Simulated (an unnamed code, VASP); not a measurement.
# Te2Pd: VASP beside the unnamed code, part 2 of 2

Aim: how closely do two programs agree when they are given the same cell, functional and k mesh? The cell is taken from a series of runs on this material, whose earlier steps may have relaxed, scaled, displaced or heated it; both programs get it as it stands.

VASP 6.6.1 and the unnamed code.

So far: The starting structure; the unnamed code: zone-centre phonons, PBEsol.

## (3) VASP: zone-centre phonons, PBEsol

Level of this step: PBEsol; plane waves and PAW (Pd, Te) (VASP).

The same cell, functional, mesh and smearing now go to VASP, with its own data sets.

Lines of VASP's logs that name or quote its potential files are left out.

Input file INCAR:

```
SYSTEM = Te2Pd
PREC = Accurate
ENCUT = 500
EDIFF = 1E-08
NELM = 120
ISMEAR = 0
SIGMA = 0.02
LREAL = .FALSE.
ALGO = Normal
GGA = PS
NBANDS = 17
LASPH = .TRUE.
LORBIT = 11
LWAVE = .FALSE.
LCHARG = .FALSE.
ISIF = 2
IBRION = 8
GGA_COMPAT = .FALSE.
NELMDL = -8
KPAR = 2
```

Input file POSCAR:

```
Te2Pd
1.0
    3.8850768445      0.0000000000      0.0000000000
   -1.9425384223      3.4332400439      0.0000000000
    0.0000000000      0.0000000000     30.4240000000
Pd Te
1 2
Direct
    0.0000000000      0.0000000000      0.3286878780
    0.3307835004      0.6615670007      0.3743813490
    0.6692164996      0.3384329993      0.2829944070
```

Input file KPOINTS:

```
Automatic mesh
0
Gamma
12 12 1
0 0 0
```

PAW data sets: Pd and Te (PBE family, release 64).

Run with:

```console
$ mpirun -np 2 vasp_std
```

Numbers of over 12 decimals in the logs are rounded to 6 here.

What it wrote:

```text
[banner, memory and clock lines left out]
running    2 mpi-ranks, on    1 nodes
 distrk:  each k-point on    1 cores,    2 groups
 distr:  one band on    1 cores,    1 groups

 POSCAR found type information on POSCAR PdTe
 POSCAR found :  2 types and       3 ions
|                                                                             |
|               ----> ADVICE to this user running VASP <----                  |
|                                                                             |
|     You enforced a specific xc type in the INCAR file but a different       |
|     [... a line on the potential file left out ...]
|     I HOPE YOU KNOW WHAT YOU ARE DOING!                                     |
|                                                                             |

 LDA part: xc-table for (Slater+PW92), standard interpolation
 POSCAR, INCAR and KPOINTS ok, starting setup
 FFT: planning ... GRIDC
 FFT: planning ... GRID_SOFT
 FFT: planning ... GRID
 WAVECAR not read
 entering main loop
       N       E                     dE             d eps       ncg     rms          rms(c)
DAV:   1     0.157248780502E+03    0.15725E+03   -0.63207E+03  1462   0.853E+02
DAV:   2     0.889552344220E+00   -0.15636E+03   -0.14863E+03  2186   0.155E+02
DAV:   3    -0.138317568576E+02   -0.14721E+02   -0.14562E+02  1798   0.585E+01
DAV:   4    -0.141465430529E+02   -0.31479E+00   -0.31457E+00  2259   0.974E+00
DAV:   5    -0.141501200909E+02   -0.35770E-02   -0.35769E-02  2295   0.101E+00
DAV:   6    -0.141501989208E+02   -0.78830E-04   -0.78830E-04  2343   0.976E-02
DAV:   7    -0.141502014008E+02   -0.24800E-05   -0.24800E-05  2373   0.161E-02
DAV:   8    -0.141502014928E+02   -0.91950E-07   -0.91902E-07  2329   0.217E-03    0.112E+01
DAV:   9    -0.138810059027E+02    0.26920E+00   -0.31918E+00  1483   0.182E+01    0.715E+00
DAV:  10    -0.137552317739E+02    0.12577E+00   -0.16620E+00  1718   0.145E+01    0.339E+00
DAV:  11    -0.136455989714E+02    0.10963E+00   -0.25726E-01  1898   0.568E+00    0.729E-01
DAV:  12    -0.136423496037E+02    0.32494E-02   -0.38067E-02  1933   0.151E+00    0.288E-01
DAV:  13    -0.136423390437E+02    0.10560E-04   -0.19969E-03  1956   0.342E-01    0.194E-01
DAV:  14    -0.136423728768E+02   -0.33833E-04   -0.30031E-04  1880   0.132E-01    0.790E-02
[...]
DAV:  25    -0.136426310368E+02   -0.48384E-06   -0.20756E-09  1633   0.237E-04    0.984E-04
DAV:  26    -0.136426320881E+02   -0.10513E-05   -0.19755E-08  1509   0.851E-04    0.304E-04
DAV:  27    -0.136426323418E+02   -0.25374E-06   -0.10067E-09  1608   0.200E-04    0.307E-04
DAV:  28    -0.136426326983E+02   -0.35643E-06   -0.56534E-09  1366   0.561E-04    0.227E-04
DAV:  29    -0.136426327373E+02   -0.38993E-07    0.24399E-10  1652   0.111E-04    0.193E-04
DAV:  30    -0.136426327994E+02   -0.62182E-07    0.16101E-10  1206   0.595E-05    0.637E-05
DAV:  31    -0.136426328140E+02   -0.14505E-07    0.48910E-10  1460   0.497E-05    0.241E-05
DAV:  32    -0.136426328213E+02   -0.73528E-08    0.51266E-10  1289   0.377E-05
   1 F= -.13642633E+02 E0= -.13642494E+02  d E =-.276988E-03
 Linear response reoptimize wavefunctions to high precision
DAV:   1    -0.136426328227E+02   -0.13986E-08    0.55337E-10  1436   0.983E-06
DAV:   2    -0.136426328227E+02    0.14552E-10    0.55195E-10  1398   0.308E-06
 Linear response DOF=           6
 Linear response progress:
  Degree of freedom:   1/  6
       N       E                     dE             d eps       ncg     rms          rms(c)
RMM:   1    -0.256079462835E+00   -0.25608E+00   -0.24925E-01  2632   0.342E+00
RMM:   2    -0.253343793313E+00    0.27357E-02   -0.64541E-03  2254   0.507E-01    0.186E-01
RMM:   3    -0.253418165399E+00   -0.74372E-04   -0.28691E-04  2202   0.115E-01    0.111E-01
RMM:   4    -0.254010202924E+00   -0.59204E-03   -0.58132E-04  2303   0.137E-01    0.204E-02
RMM:   5    -0.253913805301E+00    0.96398E-04   -0.23637E-05  2304   0.323E-02    0.102E-02
RMM:   6    -0.253870844718E+00    0.42961E-04   -0.83657E-06  2373   0.161E-02    0.171E-03
RMM:   7    -0.253868731491E+00    0.21132E-05   -0.80944E-07  2505   0.540E-03    0.146E-03
RMM:   8    -0.253862089589E+00    0.66419E-05   -0.49919E-08  2532   0.127E-03    0.953E-04
RMM:   9    -0.253850677638E+00    0.11412E-04   -0.77111E-08  2521   0.161E-03    0.212E-04
RMM:  10    -0.253851629661E+00   -0.95202E-06   -0.10424E-08  2555   0.403E-04    0.691E-05
RMM:  11    -0.253852284509E+00   -0.65485E-06   -0.17396E-08  2617   0.131E-04    0.968E-06
RMM:  12    -0.253852329490E+00   -0.44982E-07   -0.22899E-08  2637   0.338E-05    0.348E-06
RMM:  13    -0.253852359348E+00   -0.29858E-07    0.48481E-09  2644   0.142E-05    0.415E-06
RMM:  14    -0.253852330578E+00    0.28770E-07   -0.26657E-09  2619   0.893E-06    0.879E-07
RMM:  15    -0.253852321509E+00    0.90691E-08    0.18845E-09  2446   0.562E-06    0.187E-07
 first order change of Fermi-energy   0.10982E-02
 force on displaced ion       1 direction 1 : -11.671   0.000   0.000
 Linear response progress:
  Degree of freedom:   2/  6
       N       E                     dE             d eps       ncg     rms          rms(c)
RMM:   1    -0.256485430225E+00   -0.25649E+00   -0.25135E-01  2669   0.342E+00
RMM:   2    -0.253440850465E+00    0.30446E-02   -0.66079E-03  2261   0.511E-01    0.186E-01
[...]
Degree of freedom:   3/  6
       N       E                     dE             d eps       ncg     rms          rms(c)
RMM:   1    -0.278762295784E+00   -0.27876E+00   -0.25155E-01  2755   0.343E+00
RMM:   2    -0.275386697798E+00    0.33756E-02   -0.67705E-03  2272   0.540E-01    0.190E-01
RMM:   3    -0.275412562926E+00   -0.25865E-04   -0.33368E-04  2271   0.136E-01    0.111E-01
RMM:   4    -0.275928017963E+00   -0.51546E-03   -0.67752E-04  2526   0.152E-01    0.253E-02
RMM:   5    -0.275890237754E+00    0.37780E-04   -0.29584E-05  2533   0.307E-02    0.153E-02
RMM:   6    -0.275840214151E+00    0.50024E-04   -0.12873E-05  2474   0.201E-02    0.566E-03
RMM:   7    -0.275820797466E+00    0.19417E-04   -0.16215E-06  2514   0.731E-03    0.168E-03
RMM:   8    -0.275804945741E+00    0.15852E-04   -0.37219E-07  2591   0.309E-03    0.361E-04
RMM:   9    -0.275804643473E+00    0.30227E-06   -0.16855E-08  2616   0.695E-04    0.281E-04
RMM:  10    -0.275805197008E+00   -0.55353E-06    0.17173E-10  2633   0.209E-04    0.174E-04
RMM:  11    -0.275805818094E+00   -0.62109E-06    0.39128E-09  2606   0.203E-04    0.489E-05
RMM:  12    -0.275805878272E+00   -0.60178E-07    0.30125E-08  2661   0.119E-04    0.307E-05
RMM:  13    -0.275805838168E+00    0.40104E-07    0.10359E-07  2673   0.709E-05    0.295E-05
RMM:  14    -0.275805770635E+00    0.67533E-07    0.88179E-08  2646   0.106E-04    0.190E-05
RMM:  15    -0.275805804779E+00   -0.34144E-07    0.12040E-07  2709   0.364E-05    0.949E-06
RMM:  16    -0.275805785504E+00    0.19275E-07   -0.31007E-09  2714   0.308E-05    0.656E-06
RMM:  17    -0.275805778303E+00    0.72014E-08    0.62563E-09  2770   0.165E-05    0.494E-06
 first order change of Fermi-energy   0.25695E-03
 force on displaced ion       1 direction 3 :  -0.000   0.139 -11.871
 Linear response progress:
  Degree of freedom:   4/  6
       N       E                     dE             d eps       ncg     rms          rms(c)
RMM:   1    -0.416834492400E-01   -0.41683E-01    0.33450E-02  6061   0.105E+00
RMM:   2    -0.412619503918E-01    0.42150E-03   -0.20210E-03  4096   0.236E-01    0.699E-02
RMM:   3    -0.412335800640E-01    0.28370E-04   -0.91753E-05  4128   0.577E-02    0.450E-02
RMM:   4    -0.411971334795E-01    0.36447E-04   -0.12954E-05  4391   0.236E-02    0.124E-02
RMM:   5    -0.411893739504E-01    0.77595E-05   -0.92900E-07  4433   0.687E-03    0.333E-03
RMM:   6    -0.411848101350E-01    0.45638E-05   -0.43625E-07  4535   0.250E-03    0.874E-04
RMM:   7    -0.411844437444E-01    0.36639E-06   -0.22783E-08  4578   0.857E-04    0.541E-04
RMM:   8    -0.411842004656E-01    0.24328E-06    0.16885E-08  4533   0.369E-04    0.204E-04
RMM:   9    -0.411840930084E-01    0.10746E-06    0.52495E-08  4558   0.166E-04    0.281E-05
RMM:  10    -0.411840673786E-01    0.25630E-07    0.30000E-08  4648   0.569E-05    0.137E-05
RMM:  11    -0.411840617487E-01    0.56300E-08   -0.42668E-09  4584   0.252E-05    0.707E-06
 first order change of Fermi-energy  -0.69315E-03
 force on displaced ion       2 direction 1 :  -6.311   0.002   0.001
 Linear response progress:
  Degree of freedom:   5/  6
       N       E                     dE             d eps       ncg     rms          rms(c)
RMM:   1    -0.421531528364E-01   -0.42153E-01    0.34409E-02  3564   0.105E+00
RMM:   2    -0.416696427587E-01    0.48351E-03   -0.20266E-03  2398   0.241E-01    0.715E-02
RMM:   3    -0.416442483950E-01    0.25394E-04   -0.10651E-04  2398   0.625E-02    0.461E-02
RMM:   4    -0.416114844881E-01    0.32764E-04   -0.30522E-05  2557   0.341E-02    0.199E-02
RMM:   5    -0.416083436322E-01    0.31409E-05   -0.20995E-05  2541   0.289E-02    0.937E-03
RMM:   6    -0.416021478773E-01    0.61958E-05   -0.38045E-06  2586   0.118E-02    0.280E-03
RMM:   7    -0.415990544821E-01    0.30934E-05   -0.19584E-07  2608   0.204E-03    0.736E-04
RMM:   8    -0.415986544730E-01    0.40001E-06   -0.23571E-08  2650   0.531E-04    0.423E-04
RMM:   9    -0.415985547191E-01    0.99754E-07    0.39660E-09  2645   0.210E-04    0.283E-04
RMM:  10    -0.415983124180E-01    0.24230E-06    0.26633E-09  2640   0.203E-04    0.297E-05
RMM:  11    -0.415983007351E-01    0.11683E-07    0.12816E-09  2676   0.529E-05    0.221E-05
RMM:  12    -0.415983093425E-01   -0.86075E-08   -0.11543E-08  2647   0.498E-05    0.134E-05
 first order change of Fermi-energy  -0.16646E+00
 force on displaced ion       2 direction 2 :   0.000  -6.190  -0.142
 Linear response progress:
  Degree of freedom:   6/  6
       N       E                     dE             d eps       ncg     rms          rms(c)
RMM:   1    -0.762492644747E-01   -0.76249E-01    0.35117E-02  3381   0.103E+00
RMM:   2    -0.754621591535E-01    0.78711E-03   -0.16771E-03  2424   0.229E-01    0.123E-01
RMM:   3    -0.753757561350E-01    0.86403E-04   -0.12597E-04  2548   0.613E-02    0.846E-02
RMM:   4    -0.752935163388E-01    0.82240E-04   -0.89949E-05  2625   0.524E-02    0.298E-02
RMM:   5    -0.752959810072E-01   -0.24647E-05   -0.45302E-05  2597   0.384E-02    0.129E-02
RMM:   6    -0.752899937844E-01    0.59872E-05   -0.44650E-06  2566   0.128E-02    0.725E-03
RMM:   7    -0.752973864673E-01   -0.73927E-05   -0.11010E-06  2638   0.650E-03    0.231E-03
RMM:   8    -0.752962124325E-01    0.11740E-05   -0.17426E-07  2629   0.255E-03    0.959E-04
RMM:   9    -0.752968255209E-01   -0.61309E-06   -0.32834E-08  2645   0.936E-04    0.732E-04
RMM:  10    -0.752983170303E-01   -0.14915E-05   -0.11608E-08  2602   0.488E-04    0.313E-04
RMM:  11    -0.752996488120E-01   -0.13318E-05   -0.21243E-08  2638   0.288E-04    0.205E-04
RMM:  12    -0.753021439898E-01   -0.24952E-05   -0.38555E-08  2647   0.406E-04    0.186E-04
RMM:  13    -0.753021087077E-01    0.35282E-07   -0.95810E-08  2719   0.101E-04    0.967E-05
RMM:  14    -0.753027974184E-01   -0.68871E-06   -0.65643E-08  2720   0.169E-04    0.429E-05
RMM:  15    -0.753028415758E-01   -0.44157E-07   -0.18769E-07  2808   0.809E-05    0.314E-05
RMM:  16    -0.753028677867E-01   -0.26211E-07   -0.50041E-08  2810   0.538E-05    0.345E-05
RMM:  17    -0.753028846398E-01   -0.16853E-07   -0.47374E-08  2793   0.316E-05    0.757E-06
RMM:  18    -0.753028983225E-01   -0.13683E-07   -0.25884E-08  2633   0.170E-05    0.359E-06
RMM:  19    -0.753029109026E-01   -0.12580E-07    0.62497E-09  2571   0.148E-05    0.513E-06
RMM:  20    -0.753029147881E-01   -0.38855E-08   -0.39131E-09  2413   0.669E-06    0.364E-06
 first order change of Fermi-energy  -0.75294E+00
 force on displaced ion       2 direction 3 :   0.000  -0.147  -7.386
 Linear response finished
```

Hardware: 2 MPI ranks of Intel Xeon Platinum 8488C (Sapphire Rapids), shared host.

From OUTCAR (step 3):

```text
ion  position               nearest neighbor table
   1  0.000  0.000  0.329-   3 2.66   2 2.66   3 2.66   2 2.66   3 2.66   2 2.66
   2  0.331  0.662  0.374-   1 2.66   1 2.66   1 2.66   3 3.57   3 3.57   3 3.62
   3  0.669  0.338  0.283-   1 2.66   1 2.66   1 2.66   2 3.57   2 3.57   2 3.62

  LATTYP: Found a base centered orthorhombic cell.
 ALAT       =     3.8850768445
 B/A-ratio  =     1.7673987832
 C/A-ratio  =     7.8309905358

 Subroutine GETGRP returns: Found  4 space group operations
 (whereof  2 operations were pure point group operations)

The static configuration has the point symmetry C_1h.
 The point group associated with its full space group is C_2h.

 Found     43 irreducible k-points:

   k-points           NKPTS =     43   k-points in BZ     NKDIM =     43   number of bands    NBANDS=     17

   dimension x,y,z NGX =    28 NGY =   30 NGZ =  224
   dimension x,y,z NGXF=    56 NGYF=   60 NGZF=  448

   ENCUT  =  500.0 eV  36.75 Ry    6.06 a.u.   7.08  7.19 55.47*2*pi/ulx,y,z

   NELECT =      22.0000    total number of electrons

 k-points in reciprocal lattice and weights: Automatic mesh
   0.00000000  0.00000000  0.00000000       0.007
   0.08333333  0.00000000  0.00000000       0.028
   0.16666667  0.00000000  0.00000000       0.028
   0.25000000  0.00000000  0.00000000       0.028
   0.33333333  0.00000000  0.00000000       0.028
   0.41666667  0.00000000  0.00000000       0.028
   0.50000000  0.00000000  0.00000000       0.014
   0.00000000  0.08333333  0.00000000       0.014
   0.08333333  0.08333333  0.00000000       0.028
[...]
0.16666667  0.41666667  0.00000000       0.014
   0.00000000  0.50000000  0.00000000       0.007

 average (electrostatic) potential at core
       1 -83.8316       2 -96.8129       3 -96.8129

  Total        0.7342011      0.2398066     -0.0046768     -0.0000000     -0.0015568      0.0000000
  in kB        2.8987150      0.9467856     -0.0184647     -0.0000000     -0.0061464      0.0000000
  external PRESSURE =       1.2756786 kB  Pullay stress =       0.0000000 kB

  energy-cutoff  :      500.00
  volume of cell :      405.81
      direct lattice vectors                 reciprocal lattice vectors
     3.885076844  0.000000000  0.000000000     0.257395166  0.145635025  0.000000000
    -1.942538422  3.433240044  0.000000000     0.000000000  0.291270050  0.000000000
     0.000000000  0.000000000 30.424000000     0.000000000  0.000000000  0.032868788

 POSITION                                       TOTAL-FORCE (eV/Angst)
 -----------------------------------------------------------------------------------
      0.00000      0.00000     10.00000        -0.000000      0.000000      0.000000
      0.00000      2.27132     11.39018         0.000000     -0.000417      0.000932
      1.94254      1.16192      8.60982        -0.000000      0.000417     -0.000932
 -----------------------------------------------------------------------------------
    total drift:                                0.000001      0.000002     -0.000080

 Eigenvectors and eigenvalues of the dynamical matrix
 ----------------------------------------------------

   1 f  =    6.228257 THz    39.133290 2PiTHz  207.752275 cm-1    25.757988 meV
             X         Y         Z           dx          dy          dz
      0.000000  0.000000 10.000000    -0.000000    0.283555   -0.790789
      0.000000  2.271318 11.390178     0.000000   -0.129536    0.361034
      1.942538  1.161922  8.609822     0.000000   -0.129536    0.361034

   2 f  =    6.161522 THz    38.713986 2PiTHz  205.526259 cm-1    25.481997 meV
             X         Y         Z           dx          dy          dz
      0.000000  0.000000 10.000000    -0.840243    0.000000    0.000000
      0.000000  2.271318 11.390178     0.383400   -0.000000   -0.000000
      1.942538  1.161922  8.609822     0.383400   -0.000000   -0.000000

   3 f  =    6.114060 THz    38.415772 2PiTHz  203.943090 cm-1    25.285709 meV
             X         Y         Z           dx          dy          dz
      0.000000  0.000000 10.000000    -0.000000   -0.790674   -0.283494
      0.000000  2.271318 11.390178     0.000000    0.361159    0.129603
      1.942538  1.161922  8.609822     0.000000    0.361159    0.129603

   4 f  =    4.126967 THz    25.930496 2PiTHz  137.660786 cm-1    17.067755 meV
             X         Y         Z           dx          dy          dz
      0.000000  0.000000 10.000000    -0.000000    0.000000    0.000000
      0.000000  2.271318 11.390178    -0.000000    0.108859    0.698677
      1.942538  1.161922  8.609822     0.000000   -0.108859   -0.698677

   5 f  =    3.607640 THz    22.667469 2PiTHz  120.337908 cm-1    14.919992 meV
             X         Y         Z           dx          dy          dz
      0.000000  0.000000 10.000000     0.000000   -0.000000    0.000000
      0.000000  2.271318 11.390178     0.707107   -0.000000    0.000000
      1.942538  1.161922  8.609822    -0.707107    0.000000   -0.000000

   6 f  =    3.542927 THz    22.260867 2PiTHz  118.179323 cm-1    14.652362 meV
             X         Y         Z           dx          dy          dz
      0.000000  0.000000 10.000000    -0.000000   -0.000000   -0.000000
      0.000000  2.271318 11.390178     0.000000    0.698677   -0.108859
      1.942538  1.161922  8.609822    -0.000000   -0.698677    0.108859

   7 f/i=    0.000077 THz     0.000483 2PiTHz    0.002563 cm-1     0.000318 meV
             X         Y         Z           dx          dy          dz
      0.000000  0.000000 10.000000    -0.000000   -0.419957    0.343409
      0.000000  2.271318 11.390178    -0.000000   -0.459853    0.376016
      1.942538  1.161922  8.609822    -0.000000   -0.459853    0.376016

   8 f/i=    0.001541 THz     0.009684 2PiTHz    0.051408 cm-1     0.006374 meV
             X         Y         Z           dx          dy          dz
      0.000000  0.000000 10.000000     0.000000    0.343609    0.419946
      0.000000  2.271318 11.390178     0.000000    0.375925    0.459858
      1.942538  1.161922  8.609822     0.000000    0.375925    0.459858

   9 f/i=    0.001999 THz     0.012559 2PiTHz    0.066675 cm-1     0.008267 meV
             X         Y         Z           dx          dy          dz
      0.000000  0.000000 10.000000     0.542210   -0.000000   -0.000000
      0.000000  2.271318 11.390178     0.594142   -0.000000   -0.000000
      1.942538  1.161922  8.609822     0.594142   -0.000000   -0.000000

 ELASTIC MODULI CONTR FROM IONIC RELAXATION (kBar)
 Direction    XX          YY          ZZ          XY          YZ          ZX
 --------------------------------------------------------------------------------
 XX        -204.6529    -87.3407   -140.0873      0.0000     73.6963     -0.0000
 YY         -87.3407   -132.1503   -120.7218      0.0000    -55.5398      0.0000
 ZZ        -140.0873   -120.7218   -135.0290      0.0000     -5.4264      0.0000
 XY           0.0000      0.0000      0.0000    -48.2082      0.0000     67.1891
 YZ          73.6963    -55.5398     -5.4264      0.0000   -106.3011      0.0000
 ZX          -0.0000      0.0000      0.0000     67.1891      0.0000    -93.6432
 --------------------------------------------------------------------------------
```

## (4) Differences

Known differences besides the potentials themselves: the unnamed code cuts the interaction across the vacuum, VASP repeats the sheet without a dipole correction; the data sets hold 50 valence electrons in the unnamed code (on its PAW soft_1 files) and 22 in VASP; the cutoff is 420 eV in the unnamed code and 500 eV in VASP; the unnamed code makes its cores anew for this functional, VASP keeps those of its PBE data sets. Total energies have different zeros and are not compared.

The two programs side by side:

| quantity | unnamed code | VASP | difference |
| --- | --- | --- | --- |
| optical mode 1 (cm⁻¹) | 117.9 | 118.2 | -0.23 % |
| optical mode 2 (cm⁻¹) | 120.7 | 120.3 | +0.31 % |
| optical mode 3 (cm⁻¹) | 136.5 | 137.7 | -0.81 % |
| optical mode 4 (cm⁻¹) | 204.2 | 203.9 | +0.12 % |
| optical mode 5 (cm⁻¹) | 205.8 | 205.5 | +0.14 % |
| optical mode 6 (cm⁻¹) | 207.8 | 207.8 | +0.03 % |

Modes are paired by rising frequency, not by their patterns, so a pair may set unlike modes beside each other; they are those without the splitting of longitudinal modes. Where the cell holds vacuum, a pressure given here is an average over it and none of the material.

## (5) What came out

| Quantity | Value |
| --- | --- |
| r.m.s. difference of the optical zone-centre modes, each program's sorted by frequency (zone-centre phonons, PBEsol) | 0.52 cm⁻¹ |
| difference in optical mode 3 (zone-centre phonons, PBEsol) | -0.8 % |

What this shows: The r.m.s. difference of the optical zone-centre modes, each program's sorted by frequency is 0.52 cm⁻¹ (zone-centre phonons, PBEsol). The data sets hold unlike numbers of valence electrons (50 in the unnamed code and 22 in VASP), so part of the differences may come from the potentials. Among the rows given in per cent, the largest difference of the zone-centre phonons, PBEsol pair is in optical mode 3, -0.8 %. How closely two codes agree says nothing of how well the functional describes the real material.

[Lines on the potential files, build, host, timing and source positions are cut from VASP's logs without a mark.]

[Logs are printed without paths, hosts, clocks, repeated set-up lines and the standing remarks that a program may print on its own settings, such as how far it seeks lower states.]

[Hosts, paths, dates, database ids (printed as entryN), source tags and the programs' standing remarks are cut or masked in the printed files.]

[VASP runs that did not converge can be left out without a line of their own.]
